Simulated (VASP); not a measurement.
Input:

```
Bi
1.0
    4.23197    -2.29326     0.01087
    4.23197     2.29326     0.01087
    2.97959     0.00000     3.78031
Bi
2
Direct
  0.23177   0.23177   0.24073
  0.76589   0.76589   0.76589
```

Method: PBE GGA, VASP's PBE PAW potentials (set 64) (plane waves; VASP). Settings: 480 eV cut-off, 10×10×10 Γ-centred mesh, first-order Methfessel-Paxton smearing of 0.10 eV, potentials Bi_d.

Question: Give the force on each atom (eV/Å).

Answer: 
| atom | Fx | Fy | Fz |
|---|---|---|---|
| Bi1 | -0.012 | 0.000 | -0.051 |
| Bi2 | 0.012 | 0.000 | 0.051 |

Question: Give the stress tensor in GPa (positive for a compressed cell).

Answer: 
```
 0.24   0.00  -0.27
 0.00  -0.12   0.00
-0.27   0.00   0.00
```
The pressure is its mean diagonal, 0.04 GPa.

The compound is Bi in the a7 structure. This cell was strained or had an atom moved on purpose.
